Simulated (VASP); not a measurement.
These are LDA (Ceperley-Alder, Perdew-Zunger), VASP's LDA PAW potentials (set 64) (plane waves; VASP 6.6.1) values and carry that method's errors.

The input files of a VASP run:

**INCAR**
```
NELM = 100
EDIFF = 1E-7
LREAL = .FALSE.
LORBIT = 11   ! lm-projected
PREC = Accurate
ISMEAR = -5
ISIF = 2   ! forces and stress, cell fixed
LASPH = .TRUE.
LWAVE = .FALSE.
NEDOS = 601
ALGO = Normal
ENCUT = 400   ! plane-wave cut-off (eV)
LMAXMIX = 6   ! l cut-off of mixed one-centre charges
SYSTEM = Pt
LCHARG = .TRUE.
```

File POSCAR:
```
Pt
1.0
  2.7122998488   0.0000000000   0.0000000000
 -1.3561499244   2.3489202388   0.0000000000
  0.0000000000   0.0000000000   4.6706602979
Pt
2
Cartesian
  1.3561512805   0.7829726300   3.5029952234
 -0.0000013561   1.5659476088   1.1676650745
```

KPOINTS:
```
Automatic mesh
0
Gamma
17 17 9
0 0 0
```

POTCAR, in this order: Pt (LDA.64 set). Program: vasp_std.

Output

### OUTCAR
```
 ion  position               nearest neighbor table
   1  0.667  0.333  0.750-   2 2.81   2 2.81   2 2.81   2 2.81   2 2.81   2 2.81
   2  0.333  0.667  0.250-   1 2.81   1 2.81   1 2.81   1 2.81   1 2.81   1 2.81
  LATTYP: Found a hexagonal cell.
 ALAT       =     2.7122998488
 C/A-ratio  =     1.7220294799
 Subroutine PRICEL returns:
 Original cell was already a primitive cell.
 Subroutine GETGRP returns: Found 24 space group operations
The static configuration has the point symmetry D_3d.
 The point group associated with its full space group is D_6h.
The dynamic configuration has the point symmetry D_3d.
 Subroutine INISYM returns: Found 24 space group operations
 Subroutine IBZKPT returns following result:
 Found    165 irreducible k-points:

 Following reciprocal coordinates:
            Coordinates               Weight
  0.000000  0.000000  0.000000      1.000000
  0.058824  0.000000  0.000000      6.000000
  0.117647  0.000000  0.000000      6.000000
  0.176471  0.000000  0.000000      6.000000
  0.235294  0.000000  0.000000      6.000000
  0.294118  0.000000  0.000000      6.000000
  0.352941  0.000000  0.000000      6.000000
...
```

### OSZICAR
```
       N       E                     dE             d eps       ncg     rms          rms(c)
DAV:   1     0.848472915565E+02    0.84847E+02   -0.91894E+03  4650   0.112E+03
DAV:   2    -0.142255234372E+02   -0.99073E+02   -0.95248E+02  5220   0.248E+02
DAV:   3    -0.157468722149E+02   -0.15213E+01   -0.15107E+01  5502   0.325E+01
DAV:   4    -0.157539940754E+02   -0.71219E-02   -0.71285E-02  5496   0.231E+00
DAV:   5    -0.157540596245E+02   -0.65549E-04   -0.65636E-04  5574   0.227E-01    0.197E+01
DAV:   6    -0.149897372194E+02    0.76432E+00   -0.14535E+00  4854   0.116E+01    0.102E+01
DAV:   7    -0.148989555122E+02    0.90782E-01   -0.26864E-01  5424   0.487E+00    0.303E+00
DAV:   8    -0.148895086897E+02    0.94468E-02   -0.28467E-02  4896   0.162E+00    0.773E-01
DAV:   9    -0.148892193008E+02    0.28939E-03   -0.37972E-04  5274   0.199E-01    0.110E-01
DAV:  10    -0.148892315641E+02   -0.12263E-04   -0.82886E-06  5430   0.254E-02    0.193E-02
DAV:  11    -0.148892315186E+02    0.45497E-07   -0.74792E-07  5532   0.793E-03
   1 F= -.14889232E+02 E0= -.14889232E+02  d E =0.000000E+00
```

### OUTCAR
```
------------------------ aborting loop because EDIFF is reached ----------------------------------------
  FORCE on cell =-STRESS in cart. coord.  units (eV):
  Direction    XX          YY          ZZ          XY          YZ          ZX
  --------------------------------------------------------------------------------------
  Total        0.0335658      0.0335658     -0.0067734     -0.0000000      0.0000000      0.0000000
  in kB        1.8072708      1.8072703     -0.3646973     -0.0000000      0.0000000      0.0000000
  external PRESSURE =       1.0832813 kB  Pullay stress =       0.0000000 kB
  volume of cell :       29.76
      direct lattice vectors                 reciprocal lattice vectors
     2.712299849  0.000000000  0.000000000     0.368690800  0.212863763  0.000000000
    -1.356149924  2.348920239  0.000000000     0.000000000  0.425727525  0.000000000
     0.000000000  0.000000000  4.670660298     0.000000000  0.000000000  0.214102490
 POSITION                                       TOTAL-FORCE (eV/Angst)
 -----------------------------------------------------------------------------------
      1.35615      0.78297      3.50300        -0.000000      0.000000      0.000000
     -0.00000      1.56595      1.16767         0.000000     -0.000000      0.000000
 -----------------------------------------------------------------------------------
    total drift:                               -0.000093      0.000053     -0.000029
  FREE ENERGIE OF THE ION-ELECTRON SYSTEM (eV)
  ---------------------------------------------------
  free  energy   TOTEN  =       -14.8892315186 eV

  energy  without entropy=      -14.8892315186  energy(sigma->0) =      -14.88923152

 total charge

# of ion       s       p       d       tot
------------------------------------------
    1        0.648   0.630   8.071   9.349
    2        0.648   0.630   8.071   9.349
--------------------------------------------------
tot          1.297   1.259  16.141  18.697
```
(Selected blocks of OUTCAR.)

For a metal the tetrahedron method with Blöchl corrections gives inexact stress and forces.

The structure comes from a computed database's Pt entry (P6_3/mmc); how it stands against other phases isn't given here. It was relaxed first, which changed the volume by -6 %.
